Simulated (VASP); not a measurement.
These are PBE GGA, VASP's PBE PAW potentials (set 64) (plane waves; VASP) values and carry that method's errors.

The input files of a VASP run:

### INCAR
```
SYSTEM = CdSe
PREC = Accurate
ENCUT = 500
EDIFF = 1E-6
NELM = 100
ALGO = Normal
LREAL = .FALSE.
LASPH = .TRUE.
ISMEAR = 1
SIGMA = 0.1
GGA = PE
LMAXMIX = 4
LWAVE = .FALSE.
LCHARG = .FALSE.
IBRION = 2
ISIF = 3
NSW = 40
EDIFFG = -0.02
PSTRESS = 450
```

POSCAR:
```
CdSe
1.0
  1.6705778878  -2.8933302317   0.0000000000
  1.6705778878   2.8933302317   0.0000000000
  0.0000000000   0.0000000000   7.6859540048
Cd Se
2 2
Cart
  1.6705778878  -0.9644453395   4.1244841711
  1.6705778878   0.9644453395   0.2815071687
  1.6705778878  -0.9644453395   6.4513885395
  1.6705778878   0.9644453395   2.6084115371
```

File KPOINTS:
```
Automatic mesh
0
G
11 11 4
0 0 0
```

POTCAR, in this order: Cd Se (PBE.64 set). Program: vasp_std.

**Question.** Predict the energy per atom (σ→0) and band gap (on the k-mesh).

**Answer.** 
| Property | Result |
|---|---|
| energy per atom (σ→0) | -1.472 eV/atom |
| band gap (on the k-mesh) | none (metal, semimetal or under 0.01 eV) |

**OSZICAR**
```
...
DAV:   7    -0.593061498949E+01    0.43542E-01   -0.16448E+00  5616   0.827E+00    0.265E+00
DAV:   8    -0.588694352122E+01    0.43671E-01   -0.29952E-01  5186   0.644E+00    0.753E-01
DAV:   9    -0.588633595195E+01    0.60757E-03   -0.28413E-02  5346   0.184E+00    0.191E-01
DAV:  10    -0.588632102632E+01    0.14926E-04   -0.93845E-04  5580   0.335E-01    0.575E-02
DAV:  11    -0.588632853991E+01   -0.75136E-05   -0.75709E-05  5352   0.697E-02    0.171E-02
DAV:  12    -0.588633158996E+01   -0.30500E-05   -0.69536E-06  5556   0.285E-02    0.118E-02
DAV:  13    -0.588633126794E+01    0.32203E-06   -0.36216E-06  4488   0.192E-02
   1 F= 0.14982323E+02 E0= 0.14982430E+02  d E =0.149823E+02
```

The compound is CdSe in a strongly distorted wurtzite structure, squeezed in the plane and stretched along c (c/a is 2.30, far above that of ordinary wurtzite), and the results hold for this distorted cell. It is hypothetical at this pressure: real CdSe turns to rock salt at far lower pressure. It was relaxed first under an external pressure of 45 GPa. With PSTRESS set, F and E0 in the last line of OSZICAR include the pressure–volume term; the energy per atom in the answer leaves it out.
